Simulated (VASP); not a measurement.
Level of theory: vdW-DF2, VASP's PBE PAW potentials (set 64) (plane waves; VASP 6.6.1).

The input files of a VASP run:

### POSCAR
```
Dy
1
    1.8377952568    -3.1831545446     0.0000000000
    1.8377952568     3.1831545446     0.0000000000
    0.0000000000    -0.0000000000     5.6806308730
Dy
2
Direct
  0.3333330000   0.6666670000   0.2500000000
  0.6666670000   0.3333330000   0.7500000000
```

**INCAR**
```
SYSTEM = Dy
PREC = Accurate; ENCUT = 520; LREAL = .FALSE.
LASPH = .TRUE.; ICHARG = 11
EDIFF = 1E-7; NELM = 100; ALGO = Normal
LMAXMIX = 6
ISMEAR = 0; SIGMA = 0.05
GGA = ML; LUSE_VDW = .TRUE.; AGGAC = 0.0
ZAB_VDW = -1.8867
LWAVE = .FALSE.; LCHARG = .FALSE.; LORBIT = 11
```

File KPOINTS:
```
k-points along high-symmetry lines
10
Line-mode
Reciprocal
  0.000000   0.000000   0.000000 ! GAMMA
  0.000000   0.500000   0.000000 ! M

  0.000000   0.500000   0.000000 ! M
 -0.333333   0.666667   0.000000 ! K

 -0.333333   0.666667   0.000000 ! K
  0.000000   0.000000   0.000000 ! GAMMA

  0.000000   0.000000   0.000000 ! GAMMA
  0.000000   0.000000   0.500000 ! A

  0.000000   0.000000   0.500000 ! A
  0.000000   0.500000   0.500000 ! L

  0.000000   0.500000   0.500000 ! L
 -0.333333   0.666667   0.500000 ! H

 -0.333333   0.666667   0.500000 ! H
  0.000000   0.000000   0.500000 ! A

  0.000000   0.500000   0.500000 ! L
  0.000000   0.500000   0.000000 ! M

 -0.333333   0.666667   0.500000 ! H
 -0.333333   0.666667   0.000000 ! K
```

POTCAR, in this order: Dy_3 (PBE.64 set). Program: vasp_std. Read from the step before: CHGCAR.

What VASP printed:

File OSZICAR:
```
       N       E                     dE             d eps       ncg     rms          rms(c)
DAV:   1     0.563361549471E+02    0.56336E+02   -0.88379E+03  2348   0.123E+03
DAV:   2     0.748877923582E+00   -0.55587E+02   -0.54471E+02  2350   0.309E+02
DAV:   3    -0.293742516425E+01   -0.36863E+01   -0.33755E+01  3285   0.413E+01
DAV:   4    -0.307614573278E+01   -0.13872E+00   -0.13642E+00  3148   0.890E+00
DAV:   5    -0.308129685065E+01   -0.51511E-02   -0.50904E-02  3403   0.109E+00
DAV:   6    -0.308139910446E+01   -0.10225E-03   -0.10220E-03  3283   0.136E-01
DAV:   7    -0.308140180343E+01   -0.26990E-05   -0.26986E-05  3409   0.201E-02
DAV:   8    -0.308140184905E+01   -0.45624E-07   -0.45982E-07  3104   0.245E-03
   1 F= -.30814018E+01 E0= -.30783749E+01  d E =-.605388E-02
```

File OUTCAR:
```
 val. band max:        3.0633274806   @ k =   0.0000   0.5000   0.5000

 cond. band min:       3.0697803326   @ k =   0.0000   0.3889   0.0000



 k-point     1 :       0.0000    0.0000    0.0000
  band No.  band energies     occupation
      1     -20.6868      2.00000
      2     -20.1951      2.00000
      3     -20.1951      2.00000
      4     -20.0929      2.00000
      5     -20.0929      2.00000
      6     -20.0442      2.00000
      7      -1.9735      2.00000
      8       0.9289      2.00000
      9       4.3289      0.00000
     10       4.6629      0.00000
     11       4.6630      0.00000
     12       5.1355      0.00000
     13       5.3441      0.00000

 k-point     2 :       0.0000    0.0556    0.0000
  band No.  band energies     occupation
      1     -20.6811      2.00000
      2     -20.2062      2.00000
      3     -20.1991      2.00000
      4     -20.1049      2.00000
      5     -20.0943      2.00000
      6     -20.0471      2.00000
      7      -1.9036      2.00000
      8       0.9965      2.00000
      9       4.2317      0.00000
     10       4.4766      0.00000
     11       4.7282      0.00000
     12       5.2651      0.00000
     13       5.2890      0.00000

 k-point     3 :       0.0000    0.1111    0.0000
  band No.  band energies     occupation
      1     -20.6642      2.00000
      2     -20.2382      2.00000
      3     -20.2103      2.00000
      4     -20.1388      2.00000
      5     -20.0983      2.00000
      6     -20.0560      2.00000
      7      -1.6980      2.00000
      8       1.1905      2.00000
      9       3.9670      0.00000
     10       4.1287      0.00000
     11       4.9224      0.00000
     12       5.0505      0.00000
     13       5.4421      0.00000

 k-point     4 :       0.0000    0.1667    0.0000
  band No.  band energies     occupation
      1     -20.6372      2.00000
      2     -20.2875      2.00000
      3     -20.2271      2.00000
      4     -20.1897      2.00000
...
```

The 4f electrons are frozen in the core of the lanthanide potential, so the 4f levels and their magnetism are missing. Dy is a metal here: bands cross the Fermi level with partial occupations, and the printed "val. band max" and "cond. band min" don't mark a gap. The density is held fixed in this step, so its total energy and stress have no physical meaning.

The crystal is elemental Dy in the hcp structure, run without spin polarization. It was relaxed first, which changed the volume by +5 %.
